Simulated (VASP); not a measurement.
Here is the system:

```
ZrO2
1.0
    0.00000     2.51619     2.51619
    2.51619     0.00000     2.51619
    2.51619     2.51619     0.00000
Zr O
1 2
Direct
  0.00000   0.00000   0.00000
  0.25000   0.25000   0.25000
  0.75000   0.75000   0.75000
```

Calculation: LDA (Ceperley-Alder, Perdew-Zunger), VASP's LDA PAW potentials (set 64) (plane waves; VASP). Settings: 600 eV cut-off, 10×10×10 Γ-centred mesh, Gaussian smearing of 0.050 eV, potentials Zr_sv O.

Stress in GPa, positive for a compressed cell; the cube axes lie along x, y and z, and the ions stay on their sites.

```
strain                        σxx    σyy    σzz
--------------------------  -----  -----  -----
none                        -0.42  -0.42  -0.42
εxx = +0.5 %, εyy = +0.5 %  -3.79  -3.79  -1.55
εxx = -0.5 %, εyy = -0.5 %   3.11   3.11   0.80
εxx = +1.0 %, εyy = +1.0 %  -7.02  -7.02  -2.60
εxx = -1.0 %, εyy = -1.0 %   6.80   6.80   2.09
εxx = -1.5 %, εyy = -1.5 %  10.66  10.66   3.48
εxx = -2.0 %, εyy = -2.0 %  14.69  14.69   4.96
```

Problem. Fit C11 and C12 to these rows, and predict the stress for εxx = -2.5 %, εyy = -2.5 %.

Solution. Least squares on Δσ_i = −C11 ε_i − C12 (ε_j + ε_k) over all components shown gives C11 = 604 GPa and C12 = 128 GPa, and so σxx, σyy, σzz = 17.90, 17.90, 6.00 GPa. The run gave 18.89, 18.89, 6.54 GPa; the difference holds the non-linear terms and numerical noise.

Left out are shears, moved atoms, failed runs and, from the fit, strains over 2.5 %.

The compound is ZrO2 in the fluorite structure, the high-temperature cubic form, which is unstable at 0 K; the monoclinic form is the stable one.
